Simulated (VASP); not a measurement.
```xyz
18
Lattice="4.2025 0.0000 0.0000 0.0000 5.9432 0.0000 0.0000 0.0000 27.6916" Properties=species:S:1:pos:R:3 pbc="T T T"
Al     2.1012     1.4858     8.5927
Al     0.0000     1.4858    10.6939
Al     0.0000     4.4574    10.6939
Al     2.1012     4.4574     8.5927
Al     2.1012     1.4858    12.7952
Al     0.0000     1.4858    14.8964
Al     0.0000     4.4574    14.8964
Al     2.1012     4.4574    12.7952
Al     2.1012     1.4858    16.9976
Al     0.0000     1.4858    19.0989
Al     0.0000     4.4574    19.0989
Al     2.1012     4.4574    16.9976
Pt     0.0000     0.0000     8.5927
Pt     2.1012     2.9716    10.6939
Pt     0.0000     0.0000    12.7952
Pt     2.1012     2.9716    14.8964
Pt     0.0000     0.0000    16.9976
Pt     2.1012     2.9716    19.0989
```

Level of theory: PBE GGA, VASP's PBE PAW potentials (set 64) (plane waves; VASP). Settings: PREC = Normal, LREAL = Auto, EDIFF = 1E-5, 400 eV cut-off, 7×5×1 Γ-centred mesh, first-order Methfessel-Paxton smearing of 0.10 eV, potentials Al Pt.

Q: The ions are relaxed. Predict the relaxed structure.

A: 
```xyz
18
Lattice="4.2025 0.0000 0.0000 0.0000 5.9432 0.0000 0.0000 0.0000 27.6916" Properties=species:S:1:pos:R:3 pbc="T T T"
Al     2.1012     1.3972     8.6746
Al     0.0000     1.4804    10.7158
Al     4.2025     4.4627    10.7158
Al     2.1012     4.5460     8.6746
Al     2.1012     1.4861    12.7853
Al     0.0000     1.4855    14.9063
Al     4.2025     4.4577    14.9063
Al     2.1012     4.4571    12.7853
Al     2.1012     1.4912    16.9758
Al     0.0000     1.5744    19.0170
Al     4.2025     4.3688    19.0170
Al     2.1012     4.4520    16.9758
Pt     0.0000     0.0000     8.6707
Pt     2.1012     2.9716    10.6447
Pt     0.0000     0.0000    12.8038
Pt     2.1012     2.9716    14.8877
Pt     0.0000     0.0000    17.0468
Pt     2.1012     2.9716    19.0209
```

Q: How much energy does the relaxation gain?

A: The energy (σ→0) changes by -8.8 meV/atom, in 14 ionic steps.

The cell is a thin slab with vacuum, built from PtAl2 (fluorite): (110) face.
